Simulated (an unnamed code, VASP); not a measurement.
**AlP (honeycomb AlP, 2 layers, AB stacking) in two plane-wave programs**

Aim: how closely do two programs agree when they are given the same cell, functional and k mesh? Of the first pair: The structure shown is the start of the unnamed-code relaxation below; VASP solves that cell, so the two are compared at the walk's first step.

Calculated with the unnamed code; plane waves, with VASP 6.6.1 beside it; PBE with D3(BJ).

## (1) Set-up

The cell holds 4 atoms: 2 P and 2 Al. Cell: a = 3.940 Å, b = 3.940 Å, c = 25.900 Å, α = 90.0°, β = 90.0°, γ = 120.0°. Vacuum lies along c.

## (2) the unnamed code: relaxation, PBE with D3(BJ)

The unnamed code runs on its default PAW (the set named soft_2) files.

The two programs are compared at the cell with which this relaxation starts, whose forces are those of its first step.

input.yaml

```yaml
crystal:
  lattice:
    - [3.94, 0.0, 0.0]
    - [-1.97, 3.4121400909, 0.0]
    - [0.0, 0.0, 25.9]
  atoms:
    - { symbol: P, position: [0.6666666667, 0.3333333333, 0.4247104247] }
    - { symbol: Al, position: [0.3333333333, 0.6666666667, 0.4362934363] }
    - { symbol: P, position: [0.0, 0.0, 0.5637065637] }
    - { symbol: Al, position: [0.6666666667, 0.3333333333, 0.5752895753] }
kpoints:
  mp_grid: { grid: [12, 12, 1] }
hamiltonian:
  xc: pbe
  dispersion: d3bj
scf:
  occupations: { method: fermi_dirac, width: 0.05 }
  convergence: { dr2_threshold: 1.0e-08 }
efield:
  axis: 3
  dipole_correction: true
  ramp_position: 0.97
  ramp_width: 0.04
relax:
  f_tol: 0.01
  cell: { fix: [c, alpha, beta] }
output:
  write_potential: true
  write_density: true
  volumetric_format: npy
```

Command:

```bash
$ dft run input.yaml --threads 4 --pin off --max-ram 8192MiB --backend cpu --events-out ev --progress --plain --runs-dir out
```

Numbers of over 12 decimals in the logs are rounded to 6 here.

The program printed:

```text
Warning: relax.cell: scf.convergence.dr2_threshold = 1e-8 eV is looser than the 4e-10 eV advised for a relaxation that steers and ends on the stress (1e-10 eV for each atom of the cell: 4). What an SCF threshold leaves in a stress goes as its square root, and in the free energy as the threshold itself, and one threshold admits the most on a small cell: [figures from the program's tests cut] Set scf.convergence.dr2_threshold to 4e-10 eV or tighter. The threshold is an SCF's pass mark: one that does not reach it within its budget of iterations ends unconverged, or closes short of it on a stop that the run arms, and scf.convergence.dr2_threshold's page says what that costs each kind of run
Engine: dft, aarch64-unknown-linux-gnu
Pseudopotentials: kind: paw
Pseudopotential: P, paw, valence charge 5, recommended cutoff 420 eV (normal), P.paw
Pseudopotential: Al, paw, valence charge 3, recommended cutoff 420 eV (normal), Al.paw
Functional definition: PBE
  parameter kappa = 0.804
  parameter beta = 0.066725
  exchange = pbe_x(kappa = kappa, mu = beta*pi^2/3)
  correlation = pbe_c(beta = beta)
Crystal: 4 atoms, lattice volume = 348.195 Å³
Basis set: ecut = 420 eV, 6879 PW (Γ), exchange–correlation on 54×54×360 points (8 copies of the dense FFT grid, shifted against one another)
Bands: 12, of which v1, the nominal top of the filled ones, is band 8 counted from 1 (7 counted from 0)
Symmetry: 6 space group operations
Space group: P3m1 (ITA 156), of the structure as read, at distance tolerance 7.0e-5 Å
k-points: 19 of 144 (time reversal used)
Non-local potential: P, projectors of the file, l = 0: 2, l = 1: 2, l = 2: 2
Non-local potential: Al, projectors of the file, l = 0: 2, l = 1: 2, l = 2: 1
PAW form: soft (Blöchl's): semilocal exchange-correlation on the pseudo side does not see the compensation charge
PAW one-centre angular grid: P, 110 points (default); XC on 64 Gauss nodes
PAW one-centre angular grid: Al, 110 points (default); XC on 64 Gauss nodes
Initial density: superposition of atomic densities (neutral atoms: chi_scale 0, normalization atom), corrected by the library's trained network
Initial wavefunctions: pseudopotential atomic-orbital guess
Functional: x = pbe(κ = 0.804, μ = 0.219515), c = pbe(β = 0.066725)
SCF iter   1: F=—  HF=-2587.554810 eV  |F-HF|=—  |Δ(HF+E_count)|=         —  Δρ=1.75e-3  dr2=2.58e-2  ethr=1.77e-3  p=0.093 e·Å  D=4.81e-2 V/Å  ΔV_dip=-1.25 eV  dr2_dipole=1.46e-3  V_vac-E_F(+/−)=3.59/4.83 eV  ⟨swp⟩=11.2  Hψ=2362  notcnv=0
efield: sawtooth ramp at fractional position 0.9700 (set: `efield.ramp_position`, or a place that a band, a saddle search or an elastic batch's reference lends), width 0.0400; the density the first Hamiltonian is built on has a dipole p = 0.093 e·Å; the dipole correction subtracts the counter field D = 4.81e-2 V/Å, which shifts the + side's vacuum level by -1.25 eV against the − side's; the planar-averaged density in the ramp window peaks in size at 9.9e-7 e/Å³
preconditioner: auto → none  [insulator: Δε(μ)=1.491 eV  Ē_g=7.520 eV  σ=0.050 eV  W_gap=1.00  n_scr=12 (ndim 8)  ℏωp=8.0 eV  f_vac=0.667  D(μ)=0.00/eV (n_scr^D=0)  ε∞_Penn≈2.1]
SCF iter   2: F=—  HF=-2587.557952 eV  |F-HF|=—  |Δ(HF+E_count)|=   3.14e-3  Δρ=1.11e-3  dr2=3.36e-2  ethr=1.61e-4  p=0.055 e·Å  D=2.87e-2 V/Å  ΔV_dip=-0.74 eV  dr2_dipole=9.23e-3  V_vac-E_F(+/−)=4.07/4.81 eV  ⟨swp⟩=3.8  Hψ=645  notcnv=0
SCF iter   3: F=—  HF=-2587.553521 eV  |F-HF|=—  |Δ(HF+E_count)|=   4.43e-3  Δρ=5.81e-4  dr2=1.05e-2  ethr=1.61e-4  p=0.103 e·Å  D=5.37e-2 V/Å  ΔV_dip=-1.39 eV  dr2_dipole=3.12e-3  V_vac-E_F(+/−)=3.71/5.10 eV  ⟨swp⟩=3.3  Hψ=491  notcnv=0
SCF iter   4: F=—  HF=-2587.551934 eV  |F-HF|=—  |Δ(HF+E_count)|=   1.59e-3  Δρ=2.59e-4  dr2=1.01e-3  ethr=6.56e-5  p=0.089 e·Å  D=4.61e-2 V/Å  ΔV_dip=-1.19 eV  dr2_dipole=7.04e-5  V_vac-E_F(+/−)=3.82/5.01 eV  ⟨swp⟩=1.4  Hψ=395  notcnv=0
SCF iter   5: F=—  HF=-2587.551882 eV  |F-HF|=—  |Δ(HF+E_count)|=   5.18e-5  Δρ=1.29e-4  dr2=1.11e-4  ethr=6.30e-6  p=0.087 e·Å  D=4.51e-2 V/Å  ΔV_dip=-1.17 eV  dr2_dipole=4.15e-6  V_vac-E_F(+/−)=3.87/5.04 eV  ⟨swp⟩=2.0  Hψ=313  notcnv=0
SCF iter   6: F=—  HF=-2587.551927 eV  |F-HF|=—  |Δ(HF+E_count)|=   4.49e-5  Δρ=4.45e-5  dr2=7.37e-6  ethr=6.95e-7  p=0.087 e·Å  D=4.50e-2 V/Å  ΔV_dip=-1.17 eV  dr2_dipole=2.16e-7  V_vac-E_F(+/−)=3.88/5.04 eV  ⟨swp⟩=2.6  Hψ=371  notcnv=0
SCF iter   7: F=—  HF=-2587.551973 eV  |F-HF|=—  |Δ(HF+E_count)|=   4.60e-5  Δρ=7.67e-6  dr2=4.97e-7  ethr=4.60e-8  p=0.087 e·Å  D=4.50e-2 V/Å  ΔV_dip=-1.16 eV  dr2_dipole=4.70e-9  V_vac-E_F(+/−)=3.88/5.04 eV  ⟨swp⟩=2.1  Hψ=363  notcnv=0
[...]
Crystal: 4 atoms, lattice volume = 332.197 Å³
iter 1 solved again at ethr=7.90e-6 eV; its pass at ethr=3.10e-3 eV (dr2=1.26e-3 eV) is discarded
SCF iter   1: F=—  HF=-2588.089496 eV  |F-HF|=—  |Δ(HF+E_count)|=         —  Δρ=1.80e-4  dr2=1.29e-3  ethr=7.90e-6  p=-0.053 e·Å  D=-2.88e-2 V/Å  ΔV_dip=0.75 eV  dr2_dipole=2.98e-4  V_vac-E_F(+/−)=5.82/5.07 eV  ⟨swp⟩=2.8  Hψ=2339  notcnv=0
[...]
Initial wavefunctions: pseudopotential atomic-orbital guess (no wavefunctions were taken with the density)
iter 1 solved again at ethr=4.45e-7 eV; its pass at ethr=3.10e-3 eV (dr2=7.12e-5 eV) is discarded
SCF iter   1: F=—  HF=-2588.088770 eV  |F-HF|=—  |Δ(HF+E_count)|=         —  Δρ=1.38e-5  dr2=6.82e-8  ethr=4.45e-7  p=-0.057 e·Å  D=-3.08e-2 V/Å  ΔV_dip=0.80 eV  dr2_dipole=1.08e-11  V_vac-E_F(+/−)=5.83/5.04 eV  ⟨swp⟩=3.7  Hψ=3214  notcnv=0
efield: sawtooth ramp at fractional position 0.9700 (set: `efield.ramp_position`, or a place that a band, a saddle search or an elastic batch's reference lends), width 0.0400; the density the first Hamiltonian is built on has a dipole p = -0.057 e·Å; the dipole correction subtracts the counter field D = -3.08e-2 V/Å, which shifts the + side's vacuum level by +0.80 eV against the − side's; the planar-averaged density in the ramp window peaks in size at 3.8e-8 e/Å³
eigensolver tolerance schedule: the retry pair's looser diagonalisation over-reported the residual by 1042.93 of it (diagonalisation noise at 0.18 of the residual, at the tolerance the schedule requests for it); recorded, not acted on — ethr = c·dr2/N_el stays at c = 1.0e-1
preconditioner: auto → none  [insulator: Δε(μ)=0.908 eV  Ē_g=7.922 eV  σ=0.050 eV  W_gap=1.00  n_scr=12 (ndim 8)  ℏωp=8.1 eV  f_vac=0.696  D(μ)=0.00/eV (n_scr^D=0)  ε∞_Penn≈2.1]
SCF iter   2: F=—  HF=-2588.088752 eV  |F-HF|=—  |Δ(HF+E_count)|=   1.87e-5  Δρ=7.19e-6  dr2=3.25e-8  ethr=4.26e-10  p=-0.057 e·Å  D=-3.08e-2 V/Å  ΔV_dip=0.80 eV  dr2_dipole=3.54e-10  V_vac-E_F(+/−)=5.83/5.04 eV  ⟨swp⟩=3.3  Hψ=526  notcnv=0
SCF iter   3: F=—  HF=-2588.088752 eV  |F-HF|=—  |Δ(HF+E_count)|=   2.30e-7  Δρ=3.28e-6  dr2=4.51e-8  ethr=2.03e-10  p=-0.057 e·Å  D=-3.09e-2 V/Å  ΔV_dip=0.80 eV  dr2_dipole=5.80e-9  V_vac-E_F(+/−)=5.83/5.04 eV  ⟨swp⟩=2.1  Hψ=346  notcnv=0
SCF iter   4: F=—  HF=-2588.088752 eV  |F-HF|=—  |Δ(HF+E_count)|=   5.21e-8  Δρ=1.73e-6  dr2=9.54e-8  ethr=2.03e-10  p=-0.057 e·Å  D=-3.08e-2 V/Å  ΔV_dip=0.80 eV  dr2_dipole=2.30e-8  V_vac-E_F(+/−)=5.83/5.04 eV  ⟨swp⟩=2.3  Hψ=327  notcnv=0  recentre
SCF iter   5: F=-2588.088752 eV  HF=-2588.088752 eV  |F-HF|=1.29e-9  |Δ(HF+E_count)|=   1.34e-8  Δρ=1.25e-6  dr2=8.03e-9  ethr=6.25e-11  p=-0.057 e·Å  D=-3.09e-2 V/Å  ΔV_dip=0.80 eV  dr2_dipole=1.69e-9  V_vac-E_F(+/−)=5.83/5.04 eV  ⟨swp⟩=10.2  Hψ=1847  notcnv=0
SCF 12 converged in 5 iterations: F = -2588.088752 eV  dr2 = 8.03e-9
relax step  12: F+E_penalty+E_count = -2588.08875192 eV  Δ(F+E_penalty+E_count) = +5.273e-4 eV  max|allowed force component| = 1.428e-3 eV/Å  Δτ_max = 0.0000 Å  P = -0.000 GPa  Ω = 332.197 Å³  fix = [c, alpha, beta]  reactions: c +0.001 GPa  stress off target by 7.84e-4 GPa on what of the cell is left free  SCF on the basis re-selected at this cell (its energy is not comparable with the rows above)  (5 SCF iters)
basis re-selected at this cell: Δ(F+E_penalty+E_count) = +5.273e-4 eV, ΔP = -0.003 GPa vs the last step (what re-selecting the basis moved, of the pressure what is left beyond the Pulay correction that the steps carried, after the strain that the cell walked since its last selection, with what the two solves' SCF thresholds leave and, on support functions, any second-order correction that the steps lacked; it is no m [...]
SCF converged after 5 iterations
Free energy (F): -2588.088752 eV
Harris-Foulkes:  -2588.088752 eV  (|F-HF|=1.29e-9)
Internal energy: -2588.088734 eV  (E = F + TS)
E sigma→0 (E₀):  -2588.088743 eV
Entropy (-TS):   -0.000018 eV (-0.004 meV/atom)
Fermi energy:    -2.757790 eV
Dipole field:    D = -0.030810 V/Å  (p = -0.056562 e·Å, saw-weighted, corrected)
Work function:   Φ+ = 5.8342 eV   Φ− = 5.0363 eV
Levels:          The Fermi level and band energies are counted from a zero that moves with the ramp; work functions are not
--- Per-component energies (eV) ---
  E_band       = -120.459699
  E_kinetic    = 185.629971
  E_local      = -4994.120894  (includes V_loc(G=0)·N_el)
  E_nonlocal   = 89.172289
  E_hartree    = 2399.790906
  E_xc         = -201.655041
  E_vxc        = -178.199705  (∫ρ·V_xc dr)
  E_paw        = -2073.713520  (= ΣΔE_a)
  E_vpaw       = -22.655693  (= ΣTr[D̂ρ^β])
  E_aug_tail   = 0.000003  (compensation charges beyond the density's cutoff)
  E_efield     = 0.000871  (sawtooth field / dipole correction)
  E_vefield    = 0.131398  (∫n·V_field dr)
  E_ewald      = 2007.691741
  E_disp       = -0.885061  (pairwise vdW)
  E_smearing   = -0.000018  (= −TS)
  E_closure    = 0.000000  (closes the sum)
  Σ components = -2588.088752   (vs F -2588.088752, Δ=0.00e0)
--- Forces (eV/Å), atoms counted from 1 ---
  atom   1  P      0.00000000     0.00000000    -0.00052684
  atom   2  Al     0.00000000    -0.00000000    -0.00068110
  atom   3  P      0.00000000     0.00000000     0.00142000
  atom   4  Al     0.00000000    -0.00000000    -0.00024310
  max |Σ_I F_I| component: 3.10e-5 eV/Å
--- Stress (GPa, compression-positive) ---
       -0.000784      -0.000000       0.000000
       -0.000000      -0.000784      -0.000000
        0.000000      -0.000000       0.000872
  P = ⅓ Tr σ = -0.0002 GPa (-0.002 kbar)
--- Band table (eV; the first three rows and the last of 19) ---
  k-point 0: bands = [... 4 lower, -4.2226, -3.7087, -3.2879, -3.2879, -0.6919, -0.0704, 0.8597, 0.8597]
  k-point 1: bands = [... 4 lower, -4.3538, -3.7374, -3.6328, -3.3602, -0.3959, 0.1964, 0.7944, 1.0828]
  k-point 2: bands = [... 4 lower, -4.6565, -4.6225, -3.5584, -3.5164, -0.6458, 0.5397, 0.8722, 1.6646]
  k-point 18: bands = [... 4 lower, -7.0710, -6.3346, -4.6472, -3.3889, -1.8107, 0.8532, 1.6335, 3.0118]
--- Relaxed structure (11 steps of the walk, 10 accepted, 1 SCFs on fresh bases) ---
  F+E_penalty+E_count = -2588.08875192 eV   max|allowed force component| = 1.428e-3 eV/Å   (the final SCF, on the basis selected at the relaxed cell)
  cell:  # Å, volume = 332.1974 Å³
    - [3.848424, 0.0, 0]
    - [-1.924212, 3.332833, 0]
    - [0, 0, 25.9]
  atoms:
    - { symbol: P, position: [0.666667, 0.333333, 0.435549] }
    - { symbol: Al, position: [0.333333, 0.666667, 0.460695] }
    - { symbol: P, position: [1.831270711806237e-17, -9.251858538489118e-17, 0.565691] }
    - { symbol: Al, position: [0.666667, 0.333333, 0.538066] }
```

Wall time 44 s (4 threads of Arm Neoverse N1, shared host); peak memory 0.55 GiB.

## (3) VASP: single point, PBE with D3(BJ), start cell, pair 1

The same cell, functional, mesh and smearing now go to VASP, with its own data sets.

Lines of VASP's logs that name or quote its potential files are left out.

INCAR

```
SYSTEM = AlP
PREC = Accurate
ENCUT = 400
EDIFF = 1E-06
NELM = 120
ISMEAR = -1
SIGMA = 0.05
LREAL = .FALSE.
ALGO = Normal
GGA = PE
IVDW = 12
NBANDS = 14
LORBIT = 11
LWAVE = .FALSE.
LCHARG = .FALSE.
ISIF = 2
LDIPOL = .TRUE.
IDIPOL = 3
DIPOL = 0.5 0.5 0.5
LVHAR = .TRUE.
LASPH = .TRUE.
GGA_COMPAT = .FALSE.
EFERMI = MIDGAP
NELMDL = -8
```

POSCAR

```
AlP
1.0
    3.9400000000      0.0000000000      0.0000000000
   -1.9700000000      3.4121400000      0.0000000000
    0.0000000000      0.0000000000     25.9000000000
P Al
2 2
Direct
    0.6666666667      0.3333333333      0.4247104247
    0.0000000000      0.0000000000      0.5637065637
    0.3333333333      0.6666666667      0.4362934363
    0.6666666667      0.3333333333      0.5752895753
```

KPOINTS

```
Automatic mesh
0
Gamma
12 12 1
0 0 0
```

Potentials, in the order of the species: P and Al (PBE family, release 64).

Command:

```bash
$ mpirun -np 1 vasp_std
```

The program printed:

```text
[banner, memory and clock lines left out]
running    1 mpi-ranks, on    1 nodes
 distrk:  each k-point on    1 cores,    1 groups
 distr:  one band on    1 cores,    1 groups

 POSCAR found type information on POSCAR P Al
 POSCAR found :  2 types and       4 ions
 LDA part: xc-table for (Slater+PW92), standard interpolation
 POSCAR, INCAR and KPOINTS ok, starting setup
 FFT: planning ... GRIDC
 FFT: planning ... GRID_SOFT
 FFT: planning ... GRID
 WAVECAR not read
 entering main loop
       N       E                     dE             d eps       ncg     rms          rms(c)
DAV:   1     0.801027678600E+02    0.80103E+02   -0.39766E+03   532   0.626E+02
DAV:   2    -0.913638239442E+01   -0.89239E+02   -0.83182E+02   878   0.123E+02
DAV:   3    -0.195285349410E+02   -0.10392E+02   -0.10253E+02   706   0.472E+01
DAV:   4    -0.199165705466E+02   -0.38804E+00   -0.38745E+00   730   0.117E+01
DAV:   5    -0.199309145974E+02   -0.14344E-01   -0.14343E-01   790   0.228E+00
DAV:   6    -0.199313810104E+02   -0.46641E-03   -0.46640E-03   818   0.397E-01
DAV:   7    -0.199313906768E+02   -0.96664E-05   -0.96664E-05   800   0.535E-02
DAV:   8    -0.199313908787E+02   -0.20190E-06   -0.20191E-06   722   0.763E-03    0.645E+00
DAV:   9    -0.188293432967E+02    0.11020E+01   -0.16748E+00   718   0.643E+00    0.396E+00
DAV:  10    -0.187046005894E+02    0.12474E+00   -0.63653E-01   748   0.374E+00    0.204E+00
DAV:  11    -0.186892979674E+02    0.15303E-01   -0.42944E-02   748   0.123E+00    0.485E-01
DAV:  12    -0.186881191797E+02    0.11788E-02   -0.77324E-03   742   0.546E-01    0.185E-01
DAV:  13    -0.186878053315E+02    0.31385E-03   -0.93753E-04   828   0.172E-01    0.141E-01
DAV:  14    -0.186869669132E+02    0.83842E-03   -0.84532E-04   742   0.134E-01    0.490E-02
[...]
DAV:  19    -0.186878447000E+02   -0.24595E-03   -0.20563E-05   670   0.177E-02    0.950E-03
DAV:  20    -0.186879096576E+02   -0.64958E-04   -0.23782E-06   710   0.656E-03    0.369E-03
DAV:  21    -0.186879563170E+02   -0.46659E-04   -0.12645E-06   636   0.428E-03    0.323E-03
DAV:  22    -0.186879743407E+02   -0.18024E-04   -0.75081E-07   628   0.262E-03    0.246E-03
DAV:  23    -0.186879931002E+02   -0.18759E-04   -0.65212E-07   614   0.233E-03    0.109E-03
DAV:  24    -0.186879987957E+02   -0.56956E-05   -0.26960E-07   556   0.155E-03    0.468E-04
DAV:  25    -0.186880008231E+02   -0.20274E-05   -0.10210E-07   542   0.861E-04    0.121E-04
DAV:  26    -0.186880014203E+02   -0.59719E-06   -0.25490E-08   554   0.436E-04
   1 F= -.19422919E+02 E0= -.19422919E+02  d E =-.322291E-07
```

(Part 1 of 2 ends here.)

[Lines on the potential files, build, host, timing and source positions are cut from VASP's logs without a mark.]

[Logs are printed without paths, hosts, clocks, repeated set-up lines and the standing remarks that a program may print on its own settings, such as how far it seeks lower states.]

[Hosts, paths, dates, database ids (printed as entryN), source tags and the programs' standing remarks are cut or masked in the printed files.]

[VASP runs that did not converge can be left out without a line of their own.]
